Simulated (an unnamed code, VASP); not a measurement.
# GeCl2: VASP beside the unnamed code, part 2 of 2

One calculation is typed for both programs; each brings its own data sets. How far apart do they land? The cell is generated by rule, not measured, and may not be a known phase. The cell is taken from a series of runs on this material, whose earlier steps may have relaxed, scaled, displaced or heated it; both programs get it as it stands.

VASP 6.6.1 and the unnamed code.

So far. Step 5 (VASP: single point, r2SCAN, pair 2): The run ends at a pressure of -0.13 GPa, with forces up to 0.0022 eV/Å.

## (6) the unnamed code: single point, r2SCAN, pair 2

Level of this step: the unnamed code beside VASP: Kohn-Sham DFT, plane waves, r2SCAN (unnamed code).

The same cell, functional, mesh and smearing now go to the unnamed code, which takes its cutoff from its data sets.

The cell is taken from a series of runs on this material, whose earlier steps may have relaxed, scaled, displaced or heated it; both programs get it as it stands.

Input file input.yaml:

```yaml
crystal:
  lattice:
    - [6.3207850091, 0.0, 0.0]
    - [0.0, 6.3207850091, 0.0]
    - [0.0, 0.0, 3.9452370847]
  atoms:
    - { symbol: Ge, position: [0.0, 0.0, 0.0] }
    - { symbol: Ge, position: [0.5, 0.5, 0.5] }
    - { symbol: Cl, position: [0.2986439101, 0.2986439101, 0.0] }
    - { symbol: Cl, position: [0.7013560899, 0.7013560899, 0.0] }
    - { symbol: Cl, position: [0.7986439101, 0.2013560899, 0.5] }
    - { symbol: Cl, position: [0.2013560899, 0.7986439101, 0.5] }
kpoints:
  mp_grid: { grid: [4, 4, 8] }
hamiltonian:
  xc: r2scan
scf:
  occupations: { method: gaussian, width: 0.02 }
output:
  forces: true
  stress: true
  eigenvalues: true
```

The run is started by

```sh
> dft run input.yaml --threads 8 --pin off --max-ram 14336MiB --backend cpu --events-out ev --progress --plain --runs-dir out
```

Numbers of over 12 decimals in the logs are rounded to 6 here.

What it wrote:

```text
[...]
Crystal: 6 atoms, lattice volume = 157.621 Å³
Basis set: ecut = 500 eV, 4059 PW (Γ), exchange–correlation on 192×192×120 points (64 copies of the dense FFT grid, shifted against one another)
Bands: 34, of which v1, the nominal top of the filled ones, is band 28 counted from 1 (27 counted from 0)
Symmetry: 16 space group operations
[...]
k-points: 30 of 128
[...]
k-point 0: bands = [... 24 lower, 1.2201, 1.2201, 1.6245, 3.1542, 5.6757, 5.6757, 6.3360, 8.2225, ... 1 higher]
  k-point 1: bands = [... 24 lower, 1.2006, 1.2006, 1.5628, 3.2864, 6.0615, 6.0615, 6.3477, 8.2420, ... 1 higher]
  k-point 2: bands = [... 24 lower, 1.0870, 1.3777, 1.5784, 3.2985, 6.5984, 6.8032, 6.8032, 8.2779, ... 1 higher]
  k-point 29: bands = [... 24 lower, 1.0435, 1.0435, 1.7833, 1.7833, 7.4029, 7.4029, 7.6137, 7.6137, ... 1 higher]
[key lines of the parts left out:]
SCF converged after 7 iterations
Free energy (F): -12944.716357 eV
Fermi energy:    4.396804 eV
P = ⅓ Tr σ = 0.0017 GPa (0.017 kbar)
```

Run time: 4.6 s. Hardware: 8 threads of Arm Neoverse N1, shared host; peak memory 0.99 GiB.

The run ends at a pressure of 0.00 GPa, with forces up to 3.2e-4 eV/Å.

## (7) Differences

The two programs side by side:

```csv
quantity,unnamed code,VASP,difference
pressure (GPa),0.00,-0.13,+0.13
gap on the k mesh (eV),2.197,2.206,-0.009
```

A gap on the mesh is an upper bound, since the band edges may lie between its points.

## (8) the unnamed code: single point, r2SCAN, pair 3

A single point takes one fixed geometry, so differences don't come from the geometry; what else differs is listed under the comparison.

The cell is taken from a series of runs on this material, whose earlier steps may have relaxed, scaled, displaced or heated it; both programs get it as it stands.

input.yaml, the sections that differ from step 6:

```yaml
crystal:
  lattice:
    - [6.3207850091, 0.0, 0.0]
    - [0.0, 6.3207850091, 0.0]
    - [0.0, 0.0, 3.9452370847]
  atoms:
    - { symbol: Ge, position: [0.0036455519, -0.0036455519, 0.0] }
    - { symbol: Ge, position: [0.5177992153, 0.4822007847, 0.5] }
    - { symbol: Cl, position: [0.3012872981, 0.2960005221, 0.0] }
    - { symbol: Cl, position: [0.7039994779, 0.6987127019, 0.0] }
    - { symbol: Cl, position: [0.7740324905, 0.2259675095, 0.5] }
    - { symbol: Cl, position: [0.1767446703, 0.8232553297, 0.5] }
# kpoints, hamiltonian, scf, output: as in step 6
```

What it wrote:

```text
[...]
Crystal: 6 atoms, lattice volume = 157.621 Å³
Basis set: ecut = 500 eV, 4059 PW (Γ), exchange–correlation on 192×192×120 points (64 copies of the dense FFT grid, shifted against one another)
Bands: 34, of which v1, the nominal top of the filled ones, is band 28 counted from 1 (27 counted from 0)
Symmetry: 4 space group operations
[...]
k-point 0: bands = [... 24 lower, 1.0905, 1.2612, 1.5480, 3.1934, 5.5512, 5.8343, 6.4732, 8.2903, ... 1 higher]
  k-point 1: bands = [... 24 lower, 1.0627, 1.4022, 1.5037, 3.3317, 5.9051, 6.1982, 6.5412, 8.3107, ... 1 higher]
  k-point 2: bands = [... 24 lower, 1.0055, 1.3351, 1.7271, 3.3571, 6.5596, 6.8870, 7.0439, 8.3606, ... 1 higher]
  k-point 34: bands = [... 24 lower, 1.1182, 1.1211, 1.5549, 2.1097, 7.3664, 7.6953, 7.7155, 7.7820, ... 1 higher]
[key lines of the parts left out:]
SCF converged after 7 iterations
Free energy (F): -12944.714760 eV
Fermi energy:    4.454214 eV
P = ⅓ Tr σ = 1.5060 GPa (15.060 kbar)
```

Elapsed: 7.1 s, on 8 threads of Arm Neoverse N1, shared host; peak memory 0.85 GiB.

The run ends at a pressure of 1.51 GPa, with forces up to 0.48 eV/Å.

## (9) VASP: single point, r2SCAN, pair 3

The same cell, functional, mesh and smearing now go to VASP, with its own data sets.

Input file INCAR:

```
SYSTEM = GeCl2
PREC = Accurate
ENCUT = 550
EDIFF = 1E-06
NELM = 120
ISMEAR = 0
SIGMA = 0.02
LREAL = .FALSE.
ALGO = Normal
METAGGA = R2SCAN
LASPH = .TRUE.
NBANDS = 34
LORBIT = 11
LWAVE = .FALSE.
LCHARG = .FALSE.
ISIF = 2
GGA_COMPAT = .FALSE.
EFERMI = MIDGAP
LMIXTAU = .TRUE.
KPAR = 2
```

Input file POSCAR:

```
GeCl2
1.0
    6.3207850091      0.0000000000      0.0000000000
    0.0000000000      6.3207850091      0.0000000000
    0.0000000000      0.0000000000      3.9452370847
Ge Cl
2 4
Direct
    0.0036455519      0.9963544481      0.0000000000
    0.5177992153      0.4822007847      0.5000000000
    0.3012872981      0.2960005221      0.0000000000
    0.7039994779      0.6987127019      0.0000000000
    0.7740324905      0.2259675095      0.5000000000
    0.1767446703      0.8232553297      0.5000000000
```

Input file KPOINTS:

```
Automatic mesh
0
Gamma
4 4 8
0 0 0
```

Potentials, in the order of the species: Ge_d and Cl (PBE family, release 64).

The run is started by

```sh
> mpirun -np 2 vasp_std
```

What it wrote:

```text
[... set-up lines as in an earlier step ...]
 entering main loop
       N       E                     dE             d eps       ncg     rms          rms(c)
DAV:   1     0.581993512390E+03    0.58199E+03   -0.27600E+04  3024   0.304E+03
DAV:   2     0.504054208713E+02   -0.53159E+03   -0.51747E+03  2588   0.823E+02
DAV:   3    -0.605607460963E+02   -0.11097E+03   -0.10840E+03  2848   0.207E+02
DAV:   4    -0.675609293444E+02   -0.70002E+01   -0.69656E+01  2870   0.631E+01
[...]
DAV:  20    -0.566810301995E+02   -0.88343E-05   -0.25604E-06  1822   0.171E-02    0.136E-02
DAV:  21    -0.566810328527E+02   -0.26532E-05   -0.23799E-06  1886   0.126E-02    0.925E-03
DAV:  22    -0.566810334353E+02   -0.58264E-06   -0.28872E-07  1194   0.493E-03
   1 F= -.56681033E+02 E0= -.56681033E+02  d E =0.000000E+00
```

OUTCAR, selected parts (step 9):

```text
  Total        1.5524061      1.5524061      1.0505918     -1.3778674      0.0000000      0.0000000
  in kB       15.7797739     15.7797739     10.6789716    -14.0056373      0.0000000      0.0000000
  external PRESSURE =      14.0795065 kB  Pullay stress =       0.0000000 kB

 POSITION                                       TOTAL-FORCE (eV/Angst)
 -----------------------------------------------------------------------------------
      0.02304      6.29774      0.00000        -0.079002      0.079002      0.000000
      3.27290      3.04789      1.97262        -0.348787      0.348787      0.000000
      1.90437      1.87096      0.00000        -0.106762     -0.141816      0.000000
      4.44983      4.41641      0.00000         0.141816      0.106762      0.000000
      4.89249      1.42829      1.97262         0.310907     -0.310907      0.000000
      1.11717      5.20362      1.97262         0.081828     -0.081828      0.000000
 -----------------------------------------------------------------------------------
    total drift:                               -0.003844      0.003844     -0.000000

  FREE ENERGIE OF THE ION-ELECTRON SYSTEM (eV)
  ---------------------------------------------------
  free  energy   TOTEN  =       -56.6810334353 eV

  energy  without entropy=      -56.6810334353  energy(sigma->0) =      -56.68103344

[... 1 part as in an earlier step ...]

[... 2 further parts left out ...]
[key lines of the parts left out:]
E-fermi :   2.6488
```

The run ends at a pressure of 1.41 GPa, with forces up to 0.49 eV/Å.

## (10) Side by side

The two programs side by side:

```csv
quantity,unnamed code,VASP,difference
pressure (GPa),1.51,1.41,+0.10
gap on the k mesh (eV),2.194,2.198,-0.004
```

Forces (eV/Å; atoms numbered as in POSCAR):

```csv
atom,"unnamed code x, y, z","VASP x, y, z"
Ge1,"-0.086, 0.086, 0.000","-0.079, 0.079, 0.000"
Ge2,"-0.341, 0.341, 0.000","-0.349, 0.349, 0.000"
Cl3,"-0.108, -0.142, 0.000","-0.107, -0.142, 0.000"
Cl4,"0.142, 0.108, 0.000","0.142, 0.107, 0.000"
Cl5,"0.310, -0.310, 0.000","0.311, -0.311, 0.000"
Cl6,"0.084, -0.084, 0.000","0.082, -0.082, 0.000"
```

The forces differ by 3.6 meV/Å r.m.s., which is 2.1 % of the r.m.s. force of 0.171 eV/Å (both taken over all components). A gap on the mesh is an upper bound, since the band edges may lie between its points.

## (11) What came out

```yaml
r_m_s_force_difference_single_point_r2scan_pair_1: 0.49 meV/Å
difference_in_gap_on_the_k_mesh_single_point_r2scan_pair_2: -0.0094 eV
r_m_s_force_difference_single_point_r2scan_pair_3: 3.6 meV/Å
```

What this shows: The r.m.s. force difference is 3.6 meV/Å (single point, r2SCAN, pair 3), within the 12 meV/Å picked in this series as the mark of a large difference. 3 further pairs of this series are not shown here. How closely two codes agree says nothing of how well the functional describes the real material.

[Lines on the potential files, build, host, timing and source positions are cut from VASP's logs without a mark.]

[Logs are printed without paths, hosts, clocks, repeated set-up lines and the standing remarks that a program may print on its own settings, such as how far it seeks lower states.]

[Hosts, paths, dates, database ids (printed as entryN), source tags and the programs' standing remarks are cut or masked in the printed files.]

[VASP runs that did not converge can be left out without a line of their own.]
